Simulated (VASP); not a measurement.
Data:

```
BaSi2
1.0
    4.06373     0.00000     0.00000
   -2.03187     3.51929     0.00000
    0.00000     0.00000     5.41093
Ba Si
1 2
Direct
  0.00000   0.00000   0.00000
  0.66667   0.33333   0.56454
  0.33333   0.66667   0.43546
```

The numbers are results of r2SCAN meta-GGA, VASP's PBE PAW potentials (set 64) (plane waves; VASP), not measurements. Numerical set-up: 400 eV cut-off, 10×10×7 Γ-centred mesh, tetrahedra with Blöchl corrections, potentials Ba_sv Si.

**Question.** Give the energies of bands 6 to 12 at the high-symmetry points, in eV from the Fermi level.

**Answer.** 
```csv
band,Γ,M,K,A,L,H
6,-3.36,-7.96,-8.31,-5.01,-7.46,-8.63
7,-2.00,-3.46,-5.12,-1.79,-3.43,-4.43
8,-2.00,-3.07,-2.38,-1.79,-2.27,-1.66
9,-1.16,-0.72,-2.38,0.45,-2.04,-1.66
10,0.38,-0.29,2.15,0.93,0.56,1.98
11,2.10,1.35,2.15,0.93,2.28,3.19
12,2.10,2.19,3.71,1.26,2.45,3.19
```

It has no gap at this level: it comes out as a metal or semimetal.

The structure comes from a computed database's BaSi2 entry (P-3m1); how it stands against other phases isn't given here. It was relaxed first.
